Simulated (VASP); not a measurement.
OSZICAR of a VASP run on Ga$_{36}$CN$_{35}$:

OSZICAR:
```
...
DAV:   4    -0.496704219779E+03   -0.67699E+01   -0.67123E+01   448   0.175E+01
DAV:   5    -0.496998652775E+03   -0.29443E+00   -0.29419E+00   496   0.316E+00    0.546E+01
RMM:   6    -0.415463128869E+03    0.81536E+02   -0.34588E+02   364   0.313E+01    0.218E+01
RMM:   7    -0.419172966153E+03   -0.37098E+01   -0.68913E+01   364   0.145E+01    0.126E+01
RMM:   8    -0.418229663932E+03    0.94330E+00   -0.48938E+00   364   0.461E+00    0.325E+00
RMM:   9    -0.418312270666E+03   -0.82607E-01   -0.10620E+00   370   0.197E+00    0.139E+00
RMM:  10    -0.418325243463E+03   -0.12973E-01   -0.69156E-01   392   0.126E+00    0.697E-01
RMM:  11    -0.418340880960E+03   -0.15637E-01   -0.19241E-01   364   0.830E-01    0.718E-01
RMM:  12    -0.418329503579E+03    0.11377E-01   -0.38477E-02   374   0.383E-01    0.236E-01
RMM:  13    -0.418329232754E+03    0.27083E-03   -0.22386E-02   369   0.235E-01    0.665E-02
RMM:  14    -0.418329359790E+03   -0.12704E-03   -0.27963E-03   380   0.103E-01    0.322E-02
RMM:  15    -0.418329402645E+03   -0.42855E-04   -0.64735E-04   408   0.397E-02    0.267E-02
RMM:  16    -0.418329404018E+03   -0.13727E-05   -0.89731E-05   312   0.159E-02
   1 F= -.41832940E+03 E0= -.41832940E+03  d E =-.418329E+03
       N       E                     dE             d eps       ncg     rms          rms(c)
DAV:   1    -0.418558577243E+03   -0.22917E+00   -0.14295E+02   392   0.292E+01    0.289E+00
RMM:   2    -0.418735093782E+03   -0.17652E+00   -0.30554E+00   365   0.371E+00    0.131E+00
RMM:   3    -0.418714773024E+03    0.20321E-01   -0.45277E-01   372   0.136E+00    0.880E-01
RMM:   4    -0.418700323817E+03    0.14449E-01   -0.12518E-01   366   0.649E-01    0.343E-01
RMM:   5    -0.418702848767E+03   -0.25250E-02   -0.44232E-02   422   0.341E-01    0.156E-01
RMM:   6    -0.418702808093E+03    0.40674E-04   -0.54549E-03   364   0.146E-01    0.894E-02
RMM:   7    -0.418702884910E+03   -0.76817E-04   -0.13378E-03   391   0.679E-02    0.265E-02
RMM:   8    -0.418702904378E+03   -0.19468E-04   -0.34777E-04   414   0.336E-02    0.181E-02
RMM:   9    -0.418702906810E+03   -0.24323E-05   -0.53963E-05   291   0.153E-02
   2 F= -.41870291E+03 E0= -.41870291E+03  d E =-.373503E+00
       N       E                     dE             d eps       ncg     rms          rms(c)
DAV:   1    -0.418821881384E+03   -0.11898E+00   -0.16800E+01   392   0.100E+01    0.894E-01
RMM:   2    -0.418840762461E+03   -0.18881E-01   -0.33696E-01   365   0.124E+00    0.441E-01
RMM:   3    -0.418838050385E+03    0.27121E-02   -0.50304E-02   373   0.443E-01    0.258E-01
RMM:   4    -0.418836428794E+03    0.16216E-02   -0.14578E-02   365   0.219E-01    0.887E-02
RMM:   5    -0.418836719658E+03   -0.29086E-03   -0.40902E-03   423   0.105E-01    0.545E-02
RMM:   6    -0.418836710644E+03    0.90142E-05   -0.47909E-04   363   0.432E-02    0.264E-02
RMM:   7    -0.418836717468E+03   -0.68242E-05   -0.12133E-04   363   0.202E-02    0.892E-03
RMM:   8    -0.418836718590E+03   -0.11218E-05   -0.26579E-05   236   0.100E-02
   3 F= -.41883672E+03 E0= -.41883672E+03  d E =-.507315E+00
       N       E                     dE             d eps       ncg     rms          rms(c)
DAV:   1    -0.418861947858E+03   -0.25230E-01   -0.92185E+00   392   0.765E+00    0.606E-01
RMM:   2    -0.418875185618E+03   -0.13238E-01   -0.17423E-01   364   0.891E-01    0.273E-01
RMM:   3    -0.418875895930E+03   -0.71031E-03   -0.26757E-02   386   0.324E-01    0.178E-01
RMM:   4    -0.418875261665E+03    0.63427E-03   -0.51564E-03   367   0.148E-01    0.559E-02
RMM:   5    -0.418875350749E+03   -0.89085E-04   -0.13125E-03   420   0.672E-02    0.310E-02
RMM:   6    -0.418875354917E+03   -0.41677E-05   -0.22438E-04   368   0.297E-02    0.155E-02
RMM:   7    -0.418875354412E+03    0.50463E-06   -0.42665E-05   287   0.142E-02
   4 F= -.41887535E+03 E0= -.41887535E+03  d E =-.386358E-01
       N       E                     dE             d eps       ncg     rms          rms(c)
DAV:   1    -0.418875401174E+03   -0.46257E-04   -0.16475E-02   432   0.323E-01    0.250E-02
RMM:   2    -0.418875423642E+03   -0.22468E-04   -0.29455E-04   363   0.368E-02    0.118E-02
RMM:   3    -0.418875423957E+03   -0.31467E-06   -0.38817E-05   260   0.129E-02    0.739E-03
RMM:   4    -0.418875422824E+03    0.11327E-05   -0.89074E-06   221   0.608E-03
   5 F= -.41887542E+03 E0= -.41887542E+03  d E =-.387042E-01
       N       E                     dE             d eps       ncg     rms          rms(c)
DAV:   1    -0.418884217070E+03   -0.87931E-02   -0.11656E+00   376   0.267E+00    0.201E-01
RMM:   2    -0.418885490455E+03   -0.12734E-02   -0.19215E-02   364   0.304E-01    0.944E-02
RMM:   3    -0.418885625368E+03   -0.13491E-03   -0.34955E-03   399   0.116E-01    0.657E-02
RMM:   4    -0.418885543983E+03    0.81385E-04   -0.60924E-04   368   0.518E-02    0.213E-02
RMM:   5    -0.418885549701E+03   -0.57176E-05   -0.14126E-04   379   0.236E-02    0.130E-02
RMM:   6    -0.418885550686E+03   -0.98505E-06   -0.72531E-05   317   0.145E-02
   6 F= -.41888555E+03 E0= -.41888555E+03  d E =-.101279E-01
       N       E                     dE             d eps       ncg     rms          rms(c)
DAV:   1    -0.418886738872E+03   -0.11892E-02   -0.36542E-01   392   0.150E+00    0.112E-01
RMM:   2    -0.418887137241E+03   -0.39837E-03   -0.59222E-03   364   0.168E-01    0.528E-02
RMM:   3    -0.418887184354E+03   -0.47113E-04   -0.11154E-03   401   0.647E-02    0.362E-02
RMM:   4    -0.418887161133E+03    0.23221E-04   -0.18316E-04   368   0.285E-02    0.117E-02
RMM:   5    -0.418887162622E+03   -0.14886E-05   -0.37689E-05   262   0.129E-02
   7 F= -.41888716E+03 E0= -.41888716E+03  d E =-.117398E-01
       N       E                     dE             d eps       ncg     rms          rms(c)
DAV:   1    -0.418890458795E+03   -0.32977E-02   -0.77728E-01   376   0.224E+00    0.157E-01
RMM:   2    -0.418891300913E+03   -0.84212E-03   -0.12657E-02   364   0.249E-01    0.725E-02
RMM:   3    -0.418891370851E+03   -0.69938E-04   -0.21653E-03   396   0.947E-02    0.512E-02
RMM:   4    -0.418891316825E+03    0.54026E-04   -0.37957E-04   368   0.415E-02    0.160E-02
RMM:   5    -0.418891321497E+03   -0.46721E-05   -0.96346E-05   354   0.192E-02
   8 F= -.41889132E+03 E0= -.41889132E+03  d E =-.415888E-02
       N       E                     dE             d eps       ncg     rms          rms(c)
DAV:   1    -0.418891409520E+03   -0.92695E-04   -0.18797E-02   440   0.348E-01    0.257E-02
RMM:   2    -0.418891434266E+03   -0.24747E-04   -0.34526E-04   363   0.415E-02    0.131E-02
RMM:   3    -0.418891436185E+03   -0.19189E-05   -0.58186E-05   293   0.159E-02    0.917E-03
RMM:   4    -0.418891434908E+03    0.12773E-05   -0.12833E-05   221   0.755E-03
   9 F= -.41889143E+03 E0= -.41889143E+03  d E =-.427229E-02
       N       E                     dE             d eps       ncg     rms          rms(c)
DAV:   1    -0.418892223265E+03   -0.78708E-03   -0.59712E-01   376   0.198E+00    0.131E-01
RMM:   2    -0.418892945781E+03   -0.72252E-03   -0.95042E-03   364   0.216E-01    0.568E-02
RMM:   3    -0.418893044156E+03   -0.98375E-04   -0.17159E-03   402   0.831E-02    0.428E-02
RMM:   4    -0.418893004877E+03    0.39279E-04   -0.23818E-04   369   0.347E-02    0.131E-02
RMM:   5    -0.418893006377E+03   -0.15004E-05   -0.56091E-05   308   0.162E-02
  10 F= -.41889301E+03 E0= -.41889301E+03  d E =-.157147E-02
       N       E                     dE             d eps       ncg     rms          rms(c)
DAV:   1    -0.418893009598E+03   -0.47207E-05   -0.22513E-03   432   0.122E-01    0.785E-03
RMM:   2    -0.418893011405E+03   -0.18077E-05   -0.29208E-05   254   0.119E-02    0.325E-03
RMM:   3    -0.418893011452E+03   -0.46442E-07   -0.38611E-06   214   0.452E-03    0.194E-03
RMM:   4    -0.418893011356E+03    0.96206E-07   -0.60019E-07   130   0.195E-03
  11 F= -.41889301E+03 E0= -.41889301E+03  d E =-.157645E-02
       N       E                     dE             d eps       ncg     rms          rms(c)
DAV:   1    -0.418893131074E+03   -0.11962E-03   -0.49646E-01   376   0.180E+00    0.126E-01
RMM:   2    -0.418893793882E+03   -0.66281E-03   -0.86694E-03   364   0.204E-01    0.548E-02
RMM:   3    -0.418893869411E+03   -0.75529E-04   -0.15048E-03   403   0.771E-02    0.410E-02
RMM:   4    -0.418893828320E+03    0.41091E-04   -0.23495E-04   367   0.339E-02    0.115E-02
RMM:   5    -0.418893829594E+03   -0.12742E-05   -0.51572E-05   298   0.153E-02
  12 F= -.41889383E+03 E0= -.41889383E+03  d E =-.818238E-03
       N       E                     dE             d eps       ncg     rms          rms(c)
DAV:   1    -0.418893867823E+03   -0.39504E-04   -0.30303E-02   392   0.445E-01    0.305E-02
RMM:   2    -0.418893902887E+03   -0.35063E-04   -0.48834E-04   364   0.480E-02    0.125E-02
RMM:   3    -0.418893906284E+03   -0.33969E-05   -0.79986E-05   309   0.181E-02    0.888E-03
RMM:   4    -0.418893904194E+03    0.20897E-05   -0.12050E-05   219   0.773E-03
  13 F= -.41889390E+03 E0= -.41889390E+03  d E =-.892838E-03
       N       E                     dE             d eps       ncg     rms          rms(c)
DAV:   1    -0.418894172976E+03   -0.26669E-03   -0.10539E-01   376   0.831E-01    0.610E-02
RMM:   2    -0.418894324198E+03   -0.15122E-03   -0.19009E-03   364   0.956E-02    0.265E-02
RMM:   3    -0.418894340439E+03   -0.16241E-04   -0.30896E-04   399   0.356E-02    0.190E-02
RMM:   4    -0.418894332727E+03    0.77126E-05   -0.47442E-05   312   0.153E-02
  14 F= -.41889433E+03 E0= -.41889433E+03  d E =-.428533E-03
```

Problem. Which electronic solver shows in the log?

Solution. It is blocked Davidson (ALGO = Normal, or the opening steps of other solvers) and then RMM-DIIS (ALGO = Fast or VeryFast). The INCAR had ALGO = Fast.

Problem. Can the final energy be trusted as converged?

Solution. Self-consistency was reached. It stopped with EDIFF = 1E-5, NELM = 100, NSW = 60 and EDIFFG = -0.03 after 14 ionic steps (PBE GGA, plane waves, VASP's PBE PAW potentials (set 64)).  The cell is charged, with a uniform compensating background, and the energy has no correction for the interaction between periodic images. The supercell is sampled at Γ alone, which is coarse: total energies, pressure and levels can be off, energies of defects by several tenths of an eV.

The cell is a supercell with a defect, built from GaN (wurtzite): C_N, charge -3. One extra electron fills the carbon acceptor; the other two go into the bottom of the conduction band, so this is not a true localised charge state of the defect. The run is not spin-polarised, so no state with unpaired spins was tried.
